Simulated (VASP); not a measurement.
Here is a VASP 6.6.1 calculation.

File INCAR:

```
PREC = Accurate
ENCUT = 520
EDIFF = 1E-6
ISMEAR = -1
SIGMA = 0.05
LREAL = False
LASPH = True
NELM = 60
ALGO = Normal
ISIF = 2
LWAVE = False
LCHARG = False
GGA = RP
NBANDS = 16
```

Contents of KPOINTS:

```
Automatic mesh
0
Gamma
  5 5 5
```

The input POSCAR:

```
Te
1.0
    6.5491427225      0.0000000000      0.0000000000
   -3.2745713612      5.6717239707      0.0000000000
    0.0000000000      0.0000000000      5.7800977719
Te
3
Direct
    0.1748769752      1.0000000000      0.3333333333
    1.0000000000      0.1748769752      0.6666666667
    0.8251230248      0.8251230248      0.0000000000
```

Potentials or basis: VASP PAW PBE potentials, release 64 (Te).

Command:

```sh
$ cat potpaw_PBE.64/Te/POTCAR > POTCAR
$ mpirun -np 1 vasp_std > vasp.out
```

(1) What does it give for the largest force?

(2) Estimate the band gap on the k mesh.

(3) Estimate the pressure.

Answers

(1) 0.042 eV/Å.

(2) 1.62 eV.

(3) 0.0 GPa.

Caveat: the PAW data sets were made with another functional, which shifts forces and pressure a little; spin-orbit coupling is left out, which moves the levels of the heavy elements; this functional lacks dispersion, which binds layers or chains, so the pressure and a relaxed spacing across them are unreliable.

The RPBE single point behind this (3 atoms in its input) needed 82 s (wall time) on one MPI rank of Intel Xeon 8259CL. The host was shared with other jobs.
